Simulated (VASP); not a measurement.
A convergence study with VASP on ZrN (rock salt): one setting is varied, all else stays as given below, so the limit is that of these other settings. The cell's lengths are 1 % over those of the tabulated start and one atom is moved, so it is off equilibrium.

```yaml
crystal:
  lattice:
    - [0.00000, 2.31290, 2.31290]
    - [2.31290, 0.00000, 2.31290]
    - [2.31290, 2.31290, 0.00000]
  atoms:
    - { symbol: Zr, position: [0.00000, 0.00000, 0.00000] }
    - { symbol: N, position: [0.48690, 0.51310, 0.51310] }
```

These are PBE GGA, VASP's PBE PAW potentials (set 64) (plane waves; VASP) values and carry that method's errors. The tightest run used: 1000 eV cut-off, 15×15×15 Γ-centred mesh, first-order Methfessel-Paxton smearing of 0.10 eV, potentials Zr_sv N.

The reference is ENCUT = 1000, which took about 3 core-minutes. Costs are core time on shared hosts, one run each; read them as rough ratios.

Problem. Of the settings ENCUT = 250; ENCUT = 300; ENCUT = 350; ENCUT = 400; ENCUT = 450; ENCUT = 500; ENCUT = 550; ENCUT = 600; ENCUT = 650; ENCUT = 700; ENCUT = 750; ENCUT = 800; ENCUT = 850; ENCUT = 1000, which is the lowest that keeps the difference from the reference in E (eV/atom) within 0.002 from there on, and what does it cost?

Solution. ENCUT = 650; its cost over the reference is within a factor of 2.
| setting | difference in E (eV/atom) | cost over the reference |
|---|---|---|
| ENCUT = 250 | 0.0335 | about 1/6 |
| ENCUT = 300 | 0.0046 | about 1/7 |
| ENCUT = 350 | 0.0123 | about 1/5 |
| ENCUT = 400 | 0.0014 | about 1/4 |
| ENCUT = 450 | 0.0022 | about 1/4 |
| ENCUT = 500 | 0.0033 | about 1/4 |
| ENCUT = 550 | 0.0034 | within a factor of 2 |
| ENCUT = 600 | 0.0025 | within a factor of 2 |
| ENCUT = 650 | 0.0016 | within a factor of 2 |
| ENCUT = 700 | 0.0008 | within a factor of 2 |
| ENCUT = 750 | 0.0004 | within a factor of 2 |
| ENCUT = 800 | 0.0000 | within a factor of 2 |
| ENCUT = 850 | 0.0000 | within a factor of 2 |
| ENCUT = 1000 | 0.0000 | reference |

Left out are rungs that failed or repeat a setting and relaxations that didn't move; long series are thinned to 24 rows.

The compound is ZrN in the rock salt structure. The cell was not relaxed at this level, it is distorted from the ideal structure. The electron count is odd and the run is not spin-polarised, which forces a metal.
